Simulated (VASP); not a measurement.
# SrCaTi2O6 (P4/mmm) in VASP: relaxation of cell and atoms with r2SCAN

Aim: the relaxation of cell and atoms of SrCaTi2O6 with r2SCAN.

Everything below comes from runs of VASP 6.6.1. Logs are shortened: lines on timing, memory, paths and dates and some standing lists are left out, and cuts for length are marked.

## (1) The cell of the first run

It takes space group P4/mmm (No. 123, tetragonal). Conventional cell: a = 3.910 Å, b = 3.910 Å, c = 7.816 Å, α = 90.00°, β = 90.00°, γ = 90.00°. Within 3.6 Å of Ca (site symmetry 4/mmm) lie 12 O at 2.73 to 2.76 Å and 8 Ti at 3.37 Å. Within 2.6 Å of Ti (site symmetry 4mm) lie 6 O at 1.93 to 1.98 Å. Within 2.6 Å of O (site symmetry 2mm) lie 2 Ti at 1.95 Å. Within 2.6 Å of O (site symmetry 4/mmm) lie 2 Ti at 1.93 Å. Within 2.6 Å of O (site symmetry 4/mmm) lie 2 Ti at 1.98 Å. Within 3.6 Å of Sr (site symmetry 4/mmm) lie 12 O at 2.76 to 2.79 Å and 8 Ti at 3.40 Å.

## (2) Relaxation of cell and atoms, r2SCAN

POSCAR

```
SrCaTi2O6
1.0
    3.9096203354      0.0000000000      0.0000000000
    0.0000000000      3.9096203354      0.0000000000
    0.0000000000      0.0000000000      7.8158655087
Ca Ti O Sr
1 2 6 1
Direct
    0.0000000000      0.0000000000      0.0000000000
    0.5000000000      0.5000000000      0.2466813796
    0.5000000000      0.5000000000      0.7533186204
    0.0000000000      0.5000000000      0.2444737448
    0.5000000000      0.0000000000      0.2444737448
    0.5000000000      0.5000000000      0.0000000000
    0.0000000000      0.5000000000      0.7555262552
    0.5000000000      0.0000000000      0.7555262552
    0.5000000000      0.5000000000      0.5000000000
    0.0000000000      0.0000000000      0.5000000000
```

INCAR.step1

```
SYSTEM = SrCaTi2O6
  PREC = Accurate
  ENCUT = 660
  ISMEAR = -1
  SIGMA = 0.02
  LREAL = .False.
  LASPH = .True.
  NELM = 120
  GGA = PE
  ALGO = Normal
  EDIFF = 1E-5
  LWAVE = .True.
  LCHARG = .False.
  GGA_COMPAT = .False.
  IBRION = 2
  ISIF = 3
  EDIFFG = -0.005
  NELMIN = 4
  NSW = 100
  KPAR = 4
```

INCAR.step2

```
SYSTEM = SrCaTi2O6
  PREC = Accurate
  ENCUT = 660
  EDIFF = 1E-7
  ISMEAR = -1
  SIGMA = 0.02
  LREAL = .False.
  LASPH = .True.
  NELM = 120
  ALGO = Normal
  ISIF = 3
  LWAVE = .False.
  LCHARG = .False.
  METAGGA = R2SCAN
  LMIXTAU = .True.
  IBRION = 2
  NSW = 80
  EDIFFG = -0.005
  ISTART = 1
  GGA_COMPAT = .False.
  NELMIN = 4
  KPAR = 4
```

KPOINTS

```
regular mesh
0
Gamma
  6 6 4
  0 0 0
```

Potentials or basis: VASP PAW PBE potentials, release 64 (Ca_sv, Ti_sv, O, Sr_sv).

On the command line:

```console
$ cat potpaw_PBE.64/Ca_sv/POTCAR potpaw_PBE.64/Ti_sv/POTCAR potpaw_PBE.64/O/POTCAR potpaw_PBE.64/Sr_sv/POTCAR > POTCAR
$ cp INCAR.step1 INCAR
$ mpirun -np 4 vasp_std > vasp.out
$ cp INCAR.step2 INCAR
$ mpirun -np 4 vasp_std > vasp.out
```

OUTCAR:

```text
SYSTEM = SrCaTi2O6
   PREC = Accurate
   ENCUT = 660
   EDIFF = 1E-7
   ISMEAR = -1
   LREAL = .False.
   LASPH = .True.
   NELM = 120
   ISIF = 3
   METAGGA = R2SCAN
   IBRION = 2
   NSW = 80
   EDIFFG = -0.005
   ISTART = 1
   NELMIN = 4

 ion  position               nearest neighbor table
   1  0.000  0.000  0.000-  10 3.91  10 3.91
   2  0.500  0.500  0.247-   6 1.93   5 1.95   4 1.95   5 1.95   4 1.95   9 1.98  10 3.40  10 3.40
                            10 3.40  10 3.40
   3  0.500  0.500  0.753-   6 1.93   7 1.95   8 1.95   8 1.95   7 1.95   9 1.98  10 3.40  10 3.40
                            10 3.40  10 3.40
   4  0.000  0.500  0.244-   2 1.95   2 1.95  10 2.79  10 2.79
   5  0.500  0.000  0.244-   2 1.95   2 1.95  10 2.79  10 2.79
   6  0.500  0.500  0.000-   2 1.93   3 1.93
   7  0.000  0.500  0.756-   3 1.95   3 1.95  10 2.79  10 2.79
   8  0.500  0.000  0.756-   3 1.95   3 1.95  10 2.79  10 2.79
   9  0.500  0.500  0.500-   2 1.98   3 1.98  10 2.76  10 2.76  10 2.76  10 2.76
  10  0.000  0.000  0.500-   9 2.76   9 2.76   9 2.76   9 2.76   4 2.79   4 2.79   7 2.79   5 2.79
                             5 2.79   8 2.79   7 2.79   8 2.79   2 3.40   3 3.40   3 3.40   3 3.40

  LATTYP: Found a simple tetragonal cell.
 ALAT       =     3.9096203354
 C/A-ratio  =     1.9991367034

  Lattice vectors:

 A1 = (   3.9096203354,   0.0000000000,   0.0000000000)
 A2 = (   0.0000000000,   3.9096203354,   0.0000000000)
 A3 = (   0.0000000000,   0.0000000000,   7.8158655087)

Analysis of symmetry for initial positions (statically):
=====================================================================
 Subroutine PRICEL returns:
 Original cell was already a primitive cell.

 Routine SETGRP: Setting up the symmetry group for a
 simple tetragonal supercell.

 Subroutine GETGRP returns: Found 16 space group operations
 (whereof 16 operations were pure point group operations)
 out of a pool of 16 trial point group operations.

The static configuration has the point symmetry D_4h.

Analysis of symmetry for dynamics (positions and initial velocities):
=====================================================================
 Subroutine PRICEL returns:
 Original cell was already a primitive cell.

 Routine SETGRP: Setting up the symmetry group for a
 simple tetragonal supercell.

 Subroutine GETGRP returns: Found 16 space group operations
 (whereof 16 operations were pure point group operations)
 out of a pool of 16 trial point group operations.

The dynamic configuration has the point symmetry D_4h.

 Subroutine INISYM returns: Found 16 space group operations
 (whereof 16 operations are pure point group operations),
 and found     1 'primitive' translations

----------------------------------------------------------------------------------------

                                     Primitive cell

  volume of cell :     119.4665

  direct lattice vectors                    reciprocal lattice vectors
     3.909620335  0.000000000  0.000000000     0.255779312  0.000000000  0.000000000
     0.000000000  3.909620335  0.000000000     0.000000000  0.255779312  0.000000000
     0.000000000  0.000000000  7.815865509     0.000000000  0.000000000  0.127944883

  length of vectors
     3.909620335  3.909620335  7.815865509     0.255779312  0.255779312  0.127944883

  position of ions in fractional coordinates (direct lattice)
     0.000000000  0.000000000  0.000000000
     0.500000000  0.500000000  0.246681380
     0.500000000  0.500000000  0.753318620
     0.000000000  0.500000000  0.244473745
     0.500000000  0.000000000  0.244473745
     0.500000000  0.500000000  0.000000000
     0.000000000  0.500000000  0.755526255
     0.500000000  0.000000000  0.755526255
     0.500000000  0.500000000  0.500000000
     0.000000000  0.000000000  0.500000000

  ion indices of the primitive-cell ions
   primitive index   ion index
                 1           1
                 2           2
                 3           3
                 4           4
                 5           5
                 6           6
                 7           7
                 8           8
                 9           9
                10          10

----------------------------------------------------------------------------------------

 KPOINTS: regular mesh

Automatic generation of k-mesh.
 Grid dimensions read from file:
 generate k-points for:    6    6    4

 Generating k-lattice:

  Cartesian coordinates                     Fractional coordinates (reciprocal lattice)
     0.042629885  0.000000000  0.000000000     0.166666667  0.000000000  0.000000000
     0.000000000  0.042629885  0.000000000     0.000000000  0.166666667  0.000000000
     0.000000000  0.000000000  0.031986221     0.000000000  0.000000000  0.250000000

  Length of vectors
     0.042629885  0.042629885  0.031986221

  Shift w.r.t. Gamma in fractional coordinates (k-lattice)
     0.000000000  0.000000000  0.000000000

 Subroutine IBZKPT returns following result:
 ===========================================

 Found     30 irreducible k-points:

 Following reciprocal coordinates:
            Coordinates               Weight
  0.000000  0.000000  0.000000      1.000000
  0.166667  0.000000  0.000000      4.000000
  0.333333  0.000000  0.000000      4.000000
  0.500000  0.000000  0.000000      2.000000
  0.166667  0.166667  0.000000      4.000000
  0.333333  0.166667  0.000000      8.000000
[... 16 lines left out ...]
  0.333333  0.000000  0.500000      4.000000
  0.500000  0.000000  0.500000      2.000000
 [... further k-points ...]
   k-points           NKPTS =     30   k-points in BZ     NKDIM =     30   number of bands    NBANDS=     48
   number of dos      NEDOS =    301   number of ions     NIONS =     10
   total plane-waves  NPLWV =  90720
   dimension x,y,z NGX =    36 NGY =   36 NGZ =   70
   dimension x,y,z NGXF=    72 NGYF=   72 NGZF=  140
   ions per type =               1   2   6   1
   NGX,Y,Z   is equivalent  to a cutoff of  15.31, 15.31, 14.89 a.u.
   NGXF,Y,Z  is equivalent  to a cutoff of  30.62, 30.62, 29.78 a.u.
 SYSTEM =  SrCaTi2O6
   PREC   = accura    normal or accurate (medium, high low for compatibility)
   ISTART =      1    job   : 0-new  1-cont  2-samecut
   ICHARG =      0    charge: 1-file 2-atom 10-const
   ISPIN  =      1    spin polarized calculation?
   LNONCOLLINEAR =      F non collinear calculations
   LSORBIT =      F    spin-orbit coupling
   LASPH  =      T    aspherical Exc in radial PAW
   ENCUT  =  660.0 eV  48.51 Ry    6.96 a.u.   8.19  8.19 16.37*2*pi/ulx,y,z
   NELM   =    120;   NELMIN=  4; NELMDL=  0     # of ELM steps
   EDIFF  = 0.1E-06   stopping-criterion for ELM
   LREAL  =      F    real-space projection
   EDIFFG = -.5E-02   stopping-criterion for IOM
   NSW    =     80    number of steps for IOM
   IBRION =      2    ionic relax: 0-MD 1-quasi-New 2-CG
   NFREE  =      1    steps in history (QN), initial steepest desc. (CG)
   ISIF   =      3    stress and relaxation
   ISYM   =      2    0-nonsym 1-usesym 2-fastsym
   POTIM  = 0.5000    time-step for ionic-motion
   TEBEG  =    0.0;   TEEND  =   0.0 temperature during run
   PSTRESS=    0.0 pullay stress
   NELECT =      80.0000    total number of electrons
   NUPDOWN=      -1.0000    fix difference up-down
   EMIN   =  10.00;   EMAX   =-10.00  energy-range for DOS
   EFERMI =   0.00;   METHOD = LEGACY
   ISMEAR =    -1;   SIGMA  =   0.02  broadening in eV -4-tet -1-fermi 0-gaus
   EFERMI_NEDOS =   21; number of points for ismear=-14 and -15
   IALGO  =     38    algorithm
   IMIX   =      4    mixing-type and parameters
     AMIX     =   0.40;   BMIX     =  1.00
     AMIX_MAG =   1.60;   BMIX_MAG =  1.00
  volume/ion in A,a.u.               =      11.95        80.62
  Fermi-wavevector in a.u.,A,eV,Ry     =   1.432263  2.706584 27.910679  2.051377
  Thomas-Fermi vector in A             =   2.551909
   LORBIT       =      0    0 simple, 1 ext, 2 COOP (PROOUT), +10 PAW based schemes
   METAGGA = R2SCAN    functional components
   LHFCALC =     F    Hartree Fock is set to
   AEXX    =    0.0000 exact exchange contribution
   IVDW    =     0    specifies the selected vdW correction
   LEPSILON=     F    determine dielectric tensor
   LRPA    =     F    only Hartree local field effects (RPA)
 conjugate gradient relaxation of ions
 non-spin polarized calculation
  energy-cutoff  :      660.00
  volume of cell :      119.47
 maximum number of plane-waves:      4632
 NGX is ok and might be reduce to    36
   NGX = 17   NGY = 17   NGZ = 33

--------------------------------------- Ionic step        1  -------------------------------------------

 number of electron      80.0000016 magnetization

 Free energy of the ion-electron system (eV)
  ---------------------------------------------------
  ext. energy  EPLUGINS =         0.00000000
  ---------------------------------------------------
  free energy    TOTEN  =      -118.24613294 eV

  energy without entropy =     -118.24613294  energy(sigma->0) =     -118.24613294

------------------------ aborting loop because EDIFF is reached ----------------------------------------

  FORCE on cell =-STRESS in cart. coord.  units (eV):
  Direction    XX          YY          ZZ          XY          YZ          ZX
  --------------------------------------------------------------------------------------
  -------------------------------------------------------------------------------------
  Total       -2.5977876     -2.5977876     -2.6053708      0.0000000      0.0000000      0.0000000
  in kB      -34.8391837    -34.8391837    -34.9408829      0.0000000      0.0000000      0.0000000
  external PRESSURE =     -34.8730835 kB  Pullay stress =       0.0000000 kB
[... 205 lines left out ...]
  energy  without entropy=     -118.2709059600  energy(sigma->0) =     -118.27090596

--------------------------------------- Ionic step        6  -------------------------------------------

 number of electron      80.0000015 magnetization

 Free energy of the ion-electron system (eV)
  ---------------------------------------------------
  ext. energy  EPLUGINS =         0.00000000
  ---------------------------------------------------
  free energy    TOTEN  =      -118.27093370 eV

  energy without entropy =     -118.27093370  energy(sigma->0) =     -118.27093370

 E-fermi :   4.4057     XC(G=0): -11.8749

 val. band max:        3.9857460292   @ k =   0.5000   0.5000   0.0000
 cond. band min:       6.2862294442   @ k =   0.0000   0.0000   0.0000
 fundamental gap:      2.3004834150
 Fermi energy:         4.4056635868

 k-point     1 :       0.0000    0.0000    0.0000
  band No.  band energies     occupation
      1     -54.6526      2.00000
      2     -54.6507      2.00000
      3     -36.7221      2.00000
      4     -30.0409      2.00000
      5     -29.8767      2.00000
      6     -29.8598      2.00000
[... 1213 lines left out ...]
     47       9.4600      0.00000
     48       9.5164      0.00000

 [... further k-points ...]

------------------------ aborting loop because EDIFF is reached ----------------------------------------

  FORCE on cell =-STRESS in cart. coord.  units (eV):
  Direction    XX          YY          ZZ          XY          YZ          ZX
  --------------------------------------------------------------------------------------
  -------------------------------------------------------------------------------------
  Total        0.0005519      0.0005519     -0.0078116      0.0000000     -0.0000000      0.0000000
  in kB        0.0075427      0.0075427     -0.1067611      0.0000000     -0.0000000      0.0000000
  external PRESSURE =      -0.0305586 kB  Pullay stress =       0.0000000 kB
[... 25 lines left out ...]
  FREE ENERGIE OF THE ION-ELECTRON SYSTEM (eV)
  ---------------------------------------------------
  free  energy   TOTEN  =      -118.2709337038 eV

  energy  without entropy=     -118.2709337037  energy(sigma->0) =     -118.27093370

 reached required accuracy - stopping structural energy minimisation
```

It took 24 min on 4 MPI ranks of Intel Xeon Platinum 8488C (Sapphire Rapids), shared host; peak memory 0.52 GiB.

What came out:

```yaml
Free_energy: -118.2709 eV
Relaxed_volume: 11.72 Å³/atom
Relaxed_cell: a = 3.885 Å, b = 3.885 Å, c = 7.767 Å, α = 90.00°, β = 90.00°, γ = 90.00°
Space_group_after_relaxing_to_0.1_Å: P4/mmm (No. 123)
Energy_gained_by_relaxing: 2.5 meV/atom
Ionic_steps: 6
Pressure_after_relaxing: 0.0 GPa
Band_gap_on_the_k_mesh: 2.30 eV (least direct gap 2.56 eV)
```

The path:
```
step  energy change (eV)  largest force (eV/Å)  pressure (GPa)  volume (Å³)
   1              0.0000                0.0012           -3.49       119.47
   2              0.0009                0.0683            3.80       115.03
   3             -0.0248                0.0324           -0.01       117.24
   4             -0.0248                0.0331            0.06       117.19
   5             -0.0248                0.0283           -0.06       117.26
   6             -0.0248                0.0005            0.00       117.23
```

Final structure:
```
CELL_PARAMETERS angstrom
3.88509 0.00000 0.00000
0.00000 3.88509 0.00000
0.00000 0.00000 7.76666
ATOMIC_POSITIONS crystal
Ca 0.00000 0.00000 0.00000
Ti 0.50000 0.50000 0.24678
Ti 0.50000 0.50000 0.75322
O 0.00000 0.50000 0.24445
O 0.50000 0.00000 0.24445
O 0.50000 0.50000 0.00000
O 0.00000 0.50000 0.75555
O 0.50000 0.00000 0.75555
O 0.50000 0.50000 0.50000
Sr 0.00000 0.00000 0.50000
```

Caveat: the PAW data sets were made with another functional, which shifts forces and pressure a little. A k mesh can miss the band edges.
